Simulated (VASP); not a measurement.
Al32H4CO49: single point with PBE+D3(BJ)

Al32H4CO49, a slab with vacuum:

```xyz
86
Lattice="9.5180 0.0000 0.0000 -4.7590 8.2428 0.0000 0.0000 0.0000 23.6715" Properties=species:S:1:pos:R:3 pbc="T T T"
Al    0.0000    0.0000    4.6652
Al    2.3795    1.3738    8.9955
Al    2.3795    1.3738    6.3412
Al    0.0000    2.7476   10.6715
Al    0.0000    0.0000    8.5063
Al    2.3795    1.3738    2.5000
Al    0.0000    2.7476    4.1760
Al    0.0000    2.7476    6.8303
Al   -2.3795    4.1214    4.6652
Al    0.0000    5.4952    8.9955
Al    0.0000    5.4952    6.3412
Al   -2.3795    6.8690   10.6715
Al   -2.3795    4.1214    8.5063
Al    0.0000    5.4952    2.5000
Al   -2.3795    6.8690    4.1760
Al   -2.3795    6.8690    6.8303
Al    4.7590    0.0000    4.6652
Al    7.1385    1.3738    8.9955
Al    7.1385    1.3738    6.3412
Al    4.7590    2.7476   10.6715
Al    4.7590    0.0000    8.5063
Al    7.1385    1.3738    2.5000
Al    4.7590    2.7476    4.1760
Al    4.7590    2.7476    6.8303
Al    2.3795    4.1214    4.6652
Al    4.7590    5.4952    8.9955
Al    4.7590    5.4952    6.3412
Al    2.3795    6.8690   10.6715
Al    2.3795    4.1214    8.5063
Al    4.7590    5.4952    2.5000
Al    2.3795    6.8690    4.1760
Al    2.3795    6.8690    6.8303
O     1.4574    0.0000    3.3380
O    -0.7287    1.2621    3.3380
O     1.6508    2.8593    3.3380
O     3.8369    1.3738    7.6683
O     1.6508    2.6359    7.6683
O     1.6508    0.1117    7.6683
O     3.3016    0.0000    9.8335
O    -1.6508    2.8593    9.8335
O     0.7287    1.2621    9.8335
O    -1.4574    2.7476    5.5032
O     0.7287    1.4855    5.5032
O     0.7287    4.0098    5.5032
O    -0.9221    4.1214    3.3380
O    -3.1082    5.3836    3.3380
O    -0.7287    6.9807    3.3380
O     1.4574    5.4952    7.6683
O    -0.7287    6.7574    7.6683
O    -0.7287    4.2331    7.6683
O     0.9221    4.1214    9.8335
O    -4.0303    6.9807    9.8335
O    -1.6508    5.3836    9.8335
O    -3.8369    6.8690    5.5032
O    -1.6508    5.6069    5.5032
O    -1.6508    8.1312    5.5032
O     6.2164    0.0000    3.3380
O     4.0303    1.2621    3.3380
O     6.4098    2.8593    3.3380
O     8.5959    1.3738    7.6683
O     6.4098    2.6359    7.6683
O     6.4098    0.1117    7.6683
O     8.0606    0.0000    9.8335
O     3.1082    2.8593    9.8335
O     5.4877    1.2621    9.8335
O     3.3016    2.7476    5.5032
O     5.4877    1.4855    5.5032
O     5.4877    4.0098    5.5032
O     3.8369    4.1214    3.3380
O     1.6508    5.3836    3.3380
O     4.0303    6.9807    3.3380
O     6.2164    5.4952    7.6683
O     4.0303    6.7574    7.6683
O     4.0303    4.2331    7.6683
O     5.6811    4.1214    9.8335
O     0.7287    6.9807    9.8335
O     3.1082    5.3836    9.8335
O     0.9221    6.8690    5.5032
O     3.1082    5.6069    5.5032
O     3.1082    8.1312    5.5032
O     2.3795    6.8690   12.6193
C     1.5357    6.0949   13.4357
H     2.9572    7.3991   13.1782
H     2.1051    5.4073   14.0706
H     0.9037    5.5150   12.7657
H     0.8997    6.7212   14.0706
```

The cell was built by a generator and needn't be a form met in nature.

```json
{"Program": "VASP 6.6.1", "Task": "single point", "Functional": "PBE", "Dispersion": "D3(BJ)", "Potentials or basis": "VASP PAW PBE potentials, release 64 (Al, O, C, H)", "Cutoff": "400 eV", "k mesh": "1 × 1 × 1", "Occupations": "gaussian, width 0.05 eV", "Spin": "no spin polarisation", "Further INCAR settings": "LREAL = Auto; ALGO = Normal; EDIFF = 1e-07; ISYM = 0"}
```

```
Largest force              : 6.527 eV/Å
Band gap on the k mesh     : 0.10 eV, direct
Dispersion energy per atom : -0.168 eV
```

Forces in eV/Å, atoms in the order of the input:
```
Al  -0.011 -0.006 -2.005
Al   0.012 -0.004  0.684
Al   0.005 -0.003 -0.096
Al  -0.044 -0.078 -6.400
Al  -0.339 -0.030  2.048
Al   0.000  0.000  6.527
Al  -0.002  0.001 -0.759
Al  -0.038 -0.039  0.059
Al  -0.001  0.000 -2.014
Al   0.170  0.325  0.689
Al   0.049  0.039 -0.024
Al   0.019  0.010 -6.420
Al  -0.022 -0.007  1.938
Al   0.000  0.000  6.526
Al   0.000 -0.001 -0.759
Al   0.049 -0.014  0.066
Al   0.010 -0.006 -2.005
Al   0.148 -0.302  0.738
Al   0.003 -0.056 -0.022
Al  -0.006  0.036 -6.437
Al   0.186 -0.264  2.049
Al   0.001  0.000  6.526
Al   0.002  0.001 -0.757
Al  -0.015  0.056  0.073
Al   0.002  0.012 -2.004
Al  -0.371 -0.010  0.748
Al  -0.057  0.017 -0.017
Al   0.107  0.091 -5.831
Al   0.202  0.334  2.045
Al  -0.001 -0.001  6.526
Al   0.000 -0.001 -0.743
Al   0.002 -0.002  0.184
O    1.894  0.599 -1.448
O   -1.466  1.341 -1.448
O   -0.428 -1.940 -1.447
O    0.083 -0.126 -0.085
O    0.055  0.146 -0.071
O   -0.155 -0.012 -0.081
O   -1.916 -0.574  1.449
O    1.466 -1.270  1.428
O    0.470  1.948  1.440
O   -0.105  0.147  0.100
O   -0.049 -0.154  0.114
O    0.159  0.004  0.102
O    1.893  0.600 -1.449
O   -1.467  1.340 -1.449
O   -0.429 -1.940 -1.448
O    0.024 -0.195 -0.212
O   -0.069  0.137 -0.186
O   -0.183 -0.047 -0.070
O   -1.919 -0.651  1.549
O    1.542 -1.306  1.493
O    0.401  1.895  1.459
O   -0.084  0.137  0.100
O   -0.073 -0.167  0.101
O    0.158  0.034  0.112
O    1.894  0.600 -1.452
O   -1.466  1.340 -1.448
O   -0.427 -1.940 -1.449
O    0.158 -0.008 -0.184
O    0.061  0.183 -0.085
O   -0.180  0.057 -0.208
O   -1.748 -0.431  1.400
O    1.439 -1.373  1.457
O    0.370  1.983  1.479
O   -0.112  0.119  0.111
O   -0.075 -0.142  0.100
O    0.183  0.018  0.097
O    1.894  0.599 -1.449
O   -1.467  1.339 -1.452
O   -0.427 -1.940 -1.451
O    0.139 -0.136 -0.079
O    0.145  0.133 -0.213
O   -0.082 -0.133 -0.203
O   -1.825 -0.625  1.443
O    1.241 -1.379  1.398
O    0.481  1.703  1.301
O   -0.110  0.141  0.080
O   -0.068 -0.165  0.079
O    0.178  0.026  0.081
O    0.470  0.470 -0.801
C   -1.019 -0.939  0.646
H    0.560  0.513 -0.168
H    0.210 -0.087 -0.007
H   -0.212 -0.190 -0.203
H   -0.069  0.216 -0.006
```

Levels at points of the mesh, in eV from the valence-band top:
```
           k point  band 195  band 196  band 197  band 198  band 199  band 200  band 201  band 202  band 203  band 204
(0.00, 0.00, 0.00)     -0.35     -0.05     -0.05     -0.01      0.00      0.10      0.39      0.57      0.62      0.76
```

Wall time 3 min on 1 × NVIDIA H100 80GB with 1 thread of AMD EPYC 7R13 Processor (Zen 3) (shared host), peak memory 1.9 GiB.

 A hybrid or GW would open this gap; PBE tends to underestimate it.
